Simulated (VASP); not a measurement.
A convergence study with VASP on AlP (zinc blende): one setting is varied, all else stays as given below, so the limit is that of these other settings.

```
AlP
1.0
    0.00000     2.73000     2.73000
    2.73000     0.00000     2.73000
    2.73000     2.73000     0.00000
Al P
1 1
Direct
  0.00000   0.00000   0.00000
  0.25000   0.25000   0.25000
```

All values below come from PBE GGA, VASP's PBE PAW potentials (set 64) (plane waves; VASP). The tightest run used: 550 eV cut-off, 13×13×13 Monkhorst-Pack mesh, Gaussian smearing of 0.050 eV, potentials Al P.

The reference is 13×13×13 mesh, which took about 30 core-seconds. Times come from single runs on busy shared machines, so they are rough: good to a factor of about 2.

Problem. Of the settings 1×1×1 mesh; 2×2×2 mesh; 3×3×3 mesh; 4×4×4 mesh; 5×5×5 mesh; 6×6×6 mesh; 7×7×7 mesh; 8×8×8 mesh; 9×9×9 mesh; 10×10×10 mesh; 11×11×11 mesh; 12×12×12 mesh; 13×13×13 mesh, which is the lowest that keeps the difference from the reference in the stress, largest component (GPa) within 0.5 from there on, and what does it cost?

Solution. 4×4×4 mesh; its cost over the reference is about 1/3.
```json
[
 {"setting": "1×1×1 mesh", "difference in the stress, largest component (GPa)": "29.42", "cost over the reference": "about 1/3"},
 {"setting": "2×2×2 mesh", "difference in the stress, largest component (GPa)": "0.41", "cost over the reference": "about 1/3"},
 {"setting": "3×3×3 mesh", "difference in the stress, largest component (GPa)": "1.42", "cost over the reference": "about 1/3"},
 {"setting": "4×4×4 mesh", "difference in the stress, largest component (GPa)": "0.00", "cost over the reference": "about 1/3"},
 {"setting": "5×5×5 mesh", "difference in the stress, largest component (GPa)": "0.13", "cost over the reference": "about 1/2"},
 {"setting": "6×6×6 mesh", "difference in the stress, largest component (GPa)": "0.00", "cost over the reference": "about 1/2"},
 {"setting": "7×7×7 mesh", "difference in the stress, largest component (GPa)": "0.01", "cost over the reference": "within a factor of 2"},
 {"setting": "8×8×8 mesh", "difference in the stress, largest component (GPa)": "0.00", "cost over the reference": "within a factor of 2"},
 {"setting": "9×9×9 mesh", "difference in the stress, largest component (GPa)": "0.00", "cost over the reference": "within a factor of 2"},
 {"setting": "10×10×10 mesh", "difference in the stress, largest component (GPa)": "0.00", "cost over the reference": "within a factor of 2"},
 {"setting": "11×11×11 mesh", "difference in the stress, largest component (GPa)": "0.00", "cost over the reference": "within a factor of 2"},
 {"setting": "12×12×12 mesh", "difference in the stress, largest component (GPa)": "0.00", "cost over the reference": "about 2 times"},
 {"setting": "13×13×13 mesh", "difference in the stress, largest component (GPa)": "0.00", "cost over the reference": "reference"}
]
```

Left out are rungs that failed or repeat a setting and relaxations that didn't move; long series are thinned to 24 rows.

The compound is AlP in the zinc blende structure. The cell was not relaxed at this level.
